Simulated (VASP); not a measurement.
All values below come from HSE06 screened hybrid, VASP's PBE PAW potentials (set 64) (plane waves; VASP).

Input for VASP

INCAR:
```
SYSTEM = Ca3AsN
PREC = Accurate; ENCUT = 500; LREAL = F
LASPH = T; ISYM = 3
EDIFF = 1E-6; NELM = 60; ALGO = Normal
LMAXMIX = 4
ISMEAR = 0; SIGMA = 0.05
GGA = PE; LHFCALC = T; AEXX = 0.25
HFSCREEN = 0.2; PRECFOCK = Fast
ISIF = 2
LWAVE = F; LCHARG = F
```

File KPOINTS_OPT:
```
named points and PBE's band edges
5
Reciprocal
  0.000000   0.000000   0.000000 1 ! GAMMA
  0.500000   0.500000   0.500000 1 ! R
  0.500000   0.500000   0.000000 1 ! M
  0.000000   0.500000   0.000000 1 ! X
  0.035710   0.035710   0.000000 1 ! near an edge
```

File POSCAR:
```
Ca3AsN
1
    4.7738971481     0.0000000000     0.0000000000
    0.0000000000     4.7738971481     0.0000000000
    0.0000000000     0.0000000000     4.7738971481
Ca As N
3 1 1
Direct
  0.5000000000   0.5000000000   0.0000000000
  0.0000000000   0.5000000000   0.5000000000
  0.5000000000   0.0000000000   0.5000000000
  0.0000000000   0.0000000000   0.0000000000
  0.5000000000   0.5000000000   0.5000000000
```

File KPOINTS:
```
Automatic mesh
0
Gamma
4 4 4
0 0 0
```

POTCAR, in this order: Ca_sv As N (PBE.64 set). Program: vasp_std. Read from the step before: WAVECAR.

**Question.** What does the run give for the energy per atom (σ→0), band gap (over the mesh, the named points and PBE's band edges)?

**Answer.** 
```json
{
 "energy per atom (σ→0)": "-5.424 eV/atom",
 "band gap (over the mesh, the named points and PBE's band edges)": "1.54 eV"
}
```

### OSZICAR
```
...
DAV:   5    -0.271183447828E+02    0.60337E-03   -0.20786E-03   752   0.217E-01    0.296E-01
DAV:   6    -0.271182710984E+02    0.73684E-04   -0.56341E-04   632   0.105E-01    0.162E-01
DAV:   7    -0.271182188967E+02    0.52202E-04   -0.42999E-05   664   0.415E-02    0.889E-02
DAV:   8    -0.271182062319E+02    0.12665E-04   -0.59151E-05   504   0.331E-02    0.484E-02
DAV:   9    -0.271182048403E+02    0.13916E-05   -0.67951E-06   552   0.178E-02    0.256E-02
DAV:  10    -0.271182047887E+02    0.51605E-07   -0.37327E-06   480   0.121E-02
   1 F= -.27118205E+02 E0= -.27118205E+02  d E =-.138761E-24
       N       E                     dE             ncg
```

The structure comes from a computed database's Ca3AsN entry (Pm-3m); how it stands against other phases isn't given here. It was relaxed first with PBE, and the HSE06 run keeps that cell fixed.
